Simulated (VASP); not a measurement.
Set up this calculation in VASP 6.6.1, as the native input.

- Task: density of states
- Functional: PBE
- Potentials or basis: VASP PAW PBE potentials, release 64 (H, Sn_d, Tl_d, Ca_sv)
- Cutoff: 520 eV
- k mesh: 5 × 5 × 4, shifted
- Occupations: methfessel-paxton, width 0.0484 eV
- Spin: no spin polarisation
- Dipole correction: no
- k mesh for the DOS: 8 × 8 × 6
- Occupations for the DOS: tetrahedron
- Further INCAR settings: ALGO = Fast; EDIFF = 1e-06; NBANDS = 27

Crystal: CaTlSnH.

```
H Sn Tl Ca
1.0
     2.26381    3.86865   -0.05342
    -2.24644    3.85863   -0.02240
    -0.03514   -0.04959    5.09931
H Sn Tl Ca
1 1 1 1
Cartesian
  -0.0182 5.1192 4.8665
  0.0493 2.5425 2.2517
  -0.0722 5.1470 3.1338
  -2.2191 3.8430 5.0592
```

The cell was built by a generator and needn't be a form met in nature.

These files were run (other wordings do the same):

POSCAR

```
CaTlSnH
1.0
    2.2638092300      3.8686526800     -0.0534209500
   -2.2464436200      3.8586264900     -0.0224049200
   -0.0351376600     -0.0495949900      5.0993121800
H Sn Tl Ca
1 1 1 1
Direct
    0.6695840000      0.6677680000      0.9642940000
    0.3450130000      0.3187510000      0.4465770000
    0.6563880000      0.6838200000      0.6244430000
    0.0181650000      0.9905370000      0.9966680000
```

INCAR.step1

```
SYSTEM = CaTlSnH
  PREC = Accurate
  ENCUT = 520
  EDIFF = 1E-6
  ISMEAR = 1
  SIGMA = 0.0484
  LREAL = .FALSE.
  LASPH = .TRUE.
  NELM = 100
  ALGO = Fast
  ISIF = 2
  LWAVE = .FALSE.
  LCHARG = .TRUE.
  GGA = PE
  NBANDS = 27
```

KPOINTS.step1

```
Automatic mesh
0
Gamma
  5 5 4
  0.5 0.5 0.5
```

INCAR.step2

```
SYSTEM = CaTlSnH
  PREC = Accurate
  ENCUT = 520
  EDIFF = 1E-6
  ISMEAR = -5
  SIGMA = 0.0484
  LREAL = .FALSE.
  LASPH = .TRUE.
  NELM = 100
  ALGO = Fast
  ISIF = 2
  LWAVE = .FALSE.
  LCHARG = .FALSE.
  GGA = PE
  LORBIT = 10
  NBANDS = 27
  NEDOS = 1001
  ICHARG = 11
```

KPOINTS.step2

```
regular mesh
0
G
  8 8 6
  0 0 0
```

Potentials or basis: VASP PAW PBE potentials, release 64 (H, Sn_d, Tl_d, Ca_sv).

Command:

```bash
$ cat potpaw_PBE.64/H/POTCAR potpaw_PBE.64/Sn_d/POTCAR potpaw_PBE.64/Tl_d/POTCAR potpaw_PBE.64/Ca_sv/POTCAR > POTCAR
$ cp INCAR.step1 INCAR
$ cp KPOINTS.step1 KPOINTS
$ mpirun -np 1 vasp_std > vasp.out
$ cp INCAR.step2 INCAR
$ cp KPOINTS.step2 KPOINTS
$ mpirun -np 1 vasp_std > vasp.out
```

It gave:

```json
{
  "Valence electrons inside the program's atomic spheres": "H 0.54; Sn 12.42; Tl 11.57; Ca 8.10"
}
```

It took 16 min on 1 thread of Intel(R) Xeon(R) Platinum 8488C (Sapphire Rapids), on a shared host, peak memory 0.62 GiB.
